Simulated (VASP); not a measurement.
Method: PBEsol GGA, VASP's PBE PAW potentials (set 64) (plane waves; VASP 6.6.1).

The input files of a VASP run:

**POSCAR**
```
SiSe2
1
   -3.3543932069     4.7435908311     2.9374236141
    3.3543932069    -4.7435908311     2.9374236141
    3.3543932069     4.7435908311    -2.9374236141
Si Se
2 4
Direct
  0.7500000000   0.7500000000   0.0000000000
  0.2500000000   0.2500000000   0.0000000000
  0.3728155872   0.6904533400   0.0632689273
  0.6271844128   0.3095466600   0.9367310727
  0.1271844128   0.1904533400   0.3176377528
  0.8728155872   0.8095466600   0.6823622472
```

File KPOINTS:
```
Automatic
0
G
  5 5 5
0 0 0
```

### INCAR
```
SYSTEM = SiSe2
PREC = Accurate
ENCUT = 400
EDIFF = 1E-6
NELM = 100
ALGO = Normal
LREAL = .FALSE.
LASPH = .TRUE.
ISMEAR = 0
SIGMA = 0.05
GGA = PS
LMAXMIX = 4
LWAVE = .FALSE.
LCHARG = .FALSE.
IBRION = 2
ISIF = 3
NSW = 60
EDIFFG = -0.02
```

POTCAR, in this order: Si Se (PBE.64 set). Program: vasp_std.

The run wrote:

OSZICAR:
```
...
DAV:   5    -0.293059273020E+02   -0.11839E-05   -0.99265E-06  1244   0.165E-02    0.506E-03
DAV:   6    -0.293059275646E+02   -0.26262E-06   -0.73274E-07   704   0.492E-03
   3 F= -.29305928E+02 E0= -.29305928E+02  d E =-.130282E-02
       N       E                     dE             d eps       ncg     rms          rms(c)
DAV:   1    -0.293065704102E+02   -0.64311E-03   -0.11825E-02  1096   0.533E-01    0.633E-02
DAV:   2    -0.293064559306E+02    0.11448E-03   -0.50588E-04  1172   0.123E-01    0.300E-02
DAV:   3    -0.293064073567E+02    0.48574E-04   -0.10942E-04  1136   0.492E-02    0.122E-02
DAV:   4    -0.293064048897E+02    0.24670E-05   -0.13148E-05  1288   0.177E-02    0.791E-03
DAV:   5    -0.293064054105E+02   -0.52081E-06   -0.70399E-07   704   0.553E-03
   4 F= -.29306405E+02 E0= -.29306405E+02  d E =-.477846E-03
       N       E                     dE             d eps       ncg     rms          rms(c)
DAV:   1    -0.293092801219E+02   -0.28752E-02   -0.10657E-01  1088   0.160E+00    0.190E-01
DAV:   2    -0.293082562460E+02    0.10239E-02   -0.45689E-03  1164   0.369E-01    0.890E-02
DAV:   3    -0.293078214959E+02    0.43475E-03   -0.98705E-04  1132   0.148E-01    0.366E-02
DAV:   4    -0.293077978511E+02    0.23645E-04   -0.11704E-04  1284   0.530E-02    0.242E-02
DAV:   5    -0.293078002923E+02   -0.24411E-05   -0.71090E-06  1288   0.164E-02    0.601E-03
DAV:   6    -0.293078008941E+02   -0.60187E-06   -0.24769E-06   764   0.840E-03
   5 F= -.29307801E+02 E0= -.29307801E+02  d E =-.187333E-02
       N       E                     dE             d eps       ncg     rms          rms(c)
DAV:   1    -0.293163628214E+02   -0.85625E-02   -0.42792E-01  1080   0.321E+00    0.382E-01
DAV:   2    -0.293122408907E+02    0.41219E-02   -0.18416E-02  1164   0.741E-01    0.178E-01
DAV:   3    -0.293104959149E+02    0.17450E-02   -0.40043E-03  1120   0.299E-01    0.732E-02
DAV:   4    -0.293104033595E+02    0.92555E-04   -0.45940E-04  1288   0.106E-01    0.490E-02
DAV:   5    -0.293104102476E+02   -0.68881E-05   -0.27337E-05  1300   0.321E-02    0.128E-02
DAV:   6    -0.293104125011E+02   -0.22535E-05   -0.10983E-05  1252   0.169E-02    0.504E-03
DAV:   7    -0.293104132780E+02   -0.77686E-06   -0.75995E-07   752   0.503E-03
   6 F= -.29310413E+02 E0= -.29310413E+02  d E =-.448571E-02
       N       E                     dE             d eps       ncg     rms          rms(c)
DAV:   1    -0.293389630106E+02   -0.28551E-01   -0.17225E+00  1080   0.646E+00    0.773E-01
DAV:   2    -0.293222081291E+02    0.16755E-01   -0.74800E-02  1156   0.149E+00    0.356E-01
DAV:   3    -0.293151735734E+02    0.70346E-02   -0.16478E-02  1120   0.608E-01    0.147E-01
DAV:   4    -0.293148289022E+02    0.34467E-03   -0.17804E-03  1292   0.210E-01    0.101E-01
DAV:   5    -0.293148465406E+02   -0.17638E-04   -0.99993E-05  1292   0.613E-02    0.292E-02
DAV:   6    -0.293148549547E+02   -0.84141E-05   -0.45856E-05  1256   0.345E-02    0.102E-02
DAV:   7    -0.293148577146E+02   -0.27598E-05   -0.35221E-06  1064   0.100E-02    0.335E-03
DAV:   8    -0.293148585884E+02   -0.87390E-06   -0.14743E-06   944   0.703E-03
   7 F= -.29314859E+02 E0= -.29314859E+02  d E =-.893102E-02
       N       E                     dE             d eps       ncg     rms          rms(c)
DAV:   1    -0.294182876676E+02   -0.10343E+00   -0.69675E+00  1080   0.130E+01    0.159E+00
DAV:   2    -0.293495433730E+02    0.68744E-01   -0.30837E-01  1164   0.301E+00    0.712E-01
DAV:   3    -0.293211430151E+02    0.28400E-01   -0.68441E-02  1116   0.125E+00    0.301E-01
DAV:   4    -0.293199141687E+02    0.12288E-02   -0.69254E-03  1288   0.420E-01    0.215E-01
DAV:   5    -0.293199458982E+02   -0.31729E-04   -0.34650E-04  1292   0.114E-01    0.740E-02
DAV:   6    -0.293199752509E+02   -0.29353E-04   -0.20482E-04  1244   0.729E-02    0.209E-02
DAV:   7    -0.293199846565E+02   -0.94056E-05   -0.16038E-05  1252   0.208E-02    0.682E-03
DAV:   8    -0.293199870702E+02   -0.24137E-05   -0.50337E-06  1176   0.126E-02    0.354E-03
DAV:   9    -0.293199872594E+02   -0.18927E-06   -0.40618E-07   688   0.391E-03
   8 F= -.29319987E+02 E0= -.29319987E+02  d E =-.140597E-01
       N       E                     dE             d eps       ncg     rms          rms(c)
DAV:   1    -0.293397854800E+02   -0.19798E-01   -0.13779E+00  1080   0.580E+00    0.695E-01
DAV:   2    -0.293262305895E+02    0.13555E-01   -0.59857E-02  1164   0.134E+00    0.324E-01
DAV:   3    -0.293205341772E+02    0.56964E-02   -0.13306E-02  1128   0.550E-01    0.130E-01
DAV:   4    -0.293202665834E+02    0.26759E-03   -0.13792E-03  1288   0.186E-01    0.900E-02
DAV:   5    -0.293202759083E+02   -0.93249E-05   -0.79734E-05  1284   0.545E-02    0.247E-02
DAV:   6    -0.293202810395E+02   -0.51312E-05   -0.34090E-05  1256   0.297E-02    0.898E-03
DAV:   7    -0.293202827227E+02   -0.16832E-05   -0.25258E-06  1036   0.852E-03    0.292E-03
DAV:   8    -0.293202831507E+02   -0.42798E-06   -0.80898E-07   712   0.556E-03
   9 F= -.29320283E+02 E0= -.29320283E+02  d E =-.143556E-01
       N       E                     dE             d eps       ncg     rms          rms(c)
DAV:   1    -0.293238900373E+02   -0.36073E-02   -0.14452E-01  1196   0.205E+00    0.391E-01
DAV:   2    -0.293207956089E+02    0.30944E-02   -0.81150E-03  1224   0.504E-01    0.164E-01
DAV:   3    -0.293197794114E+02    0.10162E-02   -0.32674E-03  1212   0.255E-01    0.495E-02
DAV:   4    -0.293197308004E+02    0.48611E-04   -0.88463E-05  1344   0.559E-02    0.319E-02
DAV:   5    -0.293197201309E+02    0.10669E-04   -0.31145E-05  1260   0.286E-02    0.158E-02
DAV:   6    -0.293197205115E+02   -0.38068E-06   -0.28316E-06  1168   0.997E-03
  10 F= -.29319721E+02 E0= -.29319721E+02  d E =0.562639E-03
       N       E                     dE             d eps       ncg     rms          rms(c)
DAV:   1    -0.293222463620E+02   -0.25262E-02   -0.53538E-02  1188   0.125E+00    0.240E-01
DAV:   2    -0.293211142206E+02    0.11321E-02   -0.29849E-03  1224   0.306E-01    0.100E-01
DAV:   3    -0.293207498820E+02    0.36434E-03   -0.11914E-03  1204   0.154E-01    0.310E-02
DAV:   4    -0.293207347171E+02    0.15165E-04   -0.32420E-05  1344   0.338E-02    0.198E-02
DAV:   5    -0.293207332804E+02    0.14368E-05   -0.11448E-05  1244   0.174E-02    0.975E-03
DAV:   6    -0.293207340010E+02   -0.72065E-06   -0.93002E-07   752   0.601E-03
  11 F= -.29320734E+02 E0= -.29320734E+02  d E =-.450850E-03
       N       E                     dE             d eps       ncg     rms          rms(c)
DAV:   1    -0.293211700526E+02   -0.43677E-03   -0.35892E-02  1164   0.102E+00    0.707E-02
DAV:   2    -0.293212812237E+02   -0.11117E-03   -0.21495E-03  1296   0.233E-01    0.420E-02
DAV:   3    -0.293212617393E+02    0.19484E-04   -0.40652E-05  1292   0.388E-02    0.277E-02
DAV:   4    -0.293212497659E+02    0.11973E-04   -0.31791E-05  1304   0.314E-02    0.360E-03
DAV:   5    -0.293212501275E+02   -0.36168E-06   -0.31636E-06  1096   0.102E-02
  12 F= -.29321250E+02 E0= -.29321250E+02  d E =-.516127E-03
       N       E                     dE             d eps       ncg     rms          rms(c)
DAV:   1    -0.293213582323E+02   -0.10847E-03   -0.32301E-01  1164   0.307E+00    0.214E-01
DAV:   2    -0.293223617097E+02   -0.10035E-02   -0.19359E-02  1300   0.700E-01    0.126E-01
DAV:   3    -0.293221868806E+02    0.17483E-03   -0.36598E-04  1296   0.116E-01    0.830E-02
DAV:   4    -0.293220793469E+02    0.10753E-03   -0.28850E-04  1308   0.945E-02    0.107E-02
DAV:   5    -0.293220832468E+02   -0.38999E-05   -0.29285E-05  1264   0.307E-02    0.724E-03
DAV:   6    -0.293220843782E+02   -0.11314E-05   -0.15098E-06   896   0.642E-03    0.373E-03
DAV:   7    -0.293220849937E+02   -0.61556E-06   -0.67332E-07   732   0.472E-03
  13 F= -.29322085E+02 E0= -.29322085E+02  d E =-.135099E-02
```

**OUTCAR**
```
------------------------ aborting loop because EDIFF is reached ----------------------------------------
  FORCE on cell =-STRESS in cart. coord.  units (eV):
  Direction    XX          YY          ZZ          XY          YZ          ZX
  --------------------------------------------------------------------------------------
  Total       -0.0491314     -0.0116156     -0.0003703      0.0000000      0.0000000      0.0000000
  in kB       -0.4546294     -0.1074836     -0.0034262      0.0000000      0.0000000      0.0000000
  external PRESSURE =      -0.1885131 kB  Pullay stress =       0.0000000 kB
  volume of cell :      173.15
      direct lattice vectors                 reciprocal lattice vectors
    -3.245011396  4.548756634  2.932533351     0.000000000  0.109920147  0.170501045
     3.245011396 -4.548756634  2.932533351     0.154082664  0.000000000  0.170501045
     3.245011396  4.548756634 -2.932533351     0.154082664  0.109920147  0.000000000
  FREE ENERGIE OF THE ION-ELECTRON SYSTEM (eV)
  ---------------------------------------------------
  free  energy   TOTEN  =       -29.3220849937 eV

  energy  without entropy=      -29.3220849937  energy(sigma->0) =      -29.32208499

 reached required accuracy - stopping structural energy minimisation
```
(Selected blocks of OUTCAR.)

File CONTCAR:
```
SiSe2
   1.00000000000000
    -3.2450113961010971    4.5487566336397265    2.9325333510168168
     3.2450113961010971   -4.5487566336397265    2.9325333510168168
     3.2450113961010971    4.5487566336397265   -2.9325333510168168
  Si              Se
     2     4
Direct
     0.7500000000000000    0.7500000000000000    0.0000000000000000
     0.2500000000000000    0.2500000000000000    0.0000000000000000
     0.3685238948755442    0.6991746575000544    0.0676985524756004
     0.6314761051244557    0.3008253424999456    0.9323014475243998
     0.1314761051244559    0.1991746575000544    0.3306507626245173
     0.8685238948755443    0.8008253424999456    0.6693492373754828
```

Energy and stress use the plane-wave basis of the starting cell. Without a dispersion term in the relaxation, distances and binding between the weakly bound layers, chains or molecules are unreliable, and so is what depends on them.

The structure comes from a computed database's SiSe2 entry (Ibam); how it stands against other phases isn't given here. This run relaxes it. Symmetry was kept, so distortions that lower it aren't found. The start is the result of an earlier pass.
